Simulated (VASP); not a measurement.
Input of a VASP 6.6.1 run:

Contents of INCAR:

```
PREC = Accurate
ENCUT = 520
EDIFF = 1E-6
ISMEAR = 0
SIGMA = 0.01
LREAL = False
LASPH = True
NELM = 100
ALGO = Normal
ISIF = 2
LWAVE = False
LCHARG = False
GGA = PE
IBRION = 2
NSW = 40
EDIFFG = -0.02
```

Contents of KPOINTS:

```
regular mesh
0
Gamma
  1 1 1
```

File POSCAR:

```
SnCl2
1.0
   11.0000000000      0.0000000000      0.0000000000
    0.0000000000     13.0000000000      0.0000000000
    0.0000000000      0.0000000000     11.0000000000
Cl Sn
2 1
Direct
    0.5905920000      0.6172050000      0.5545160000
    0.4519690000      0.3854420000      0.4520720000
    0.4120570000      0.5636190000      0.4536970000
```

Potentials or basis: VASP PAW PBE potentials, release 64 (Cl, Sn_d).

The run is started by

```bash
$ cat potpaw_PBE.64/Cl/POTCAR potpaw_PBE.64/Sn_d/POTCAR > POTCAR
$ mpirun -np 1 vasp_gam > vasp.out
```

(1) Predict the gap between the frontier levels.

(2) Predict the energy gained by relaxing.

Answers

(1) 3.14 eV.

(2) 4.7 meV/atom.

Caveat: spin-orbit coupling is left out, which moves the levels of the heavy elements.

Timing: the PBE relaxation behind this (3 atoms in its input) needed 8.4 min (wall time) on one MPI rank of Intel Xeon Platinum 8375C (Ice Lake). The host was shared with other jobs.
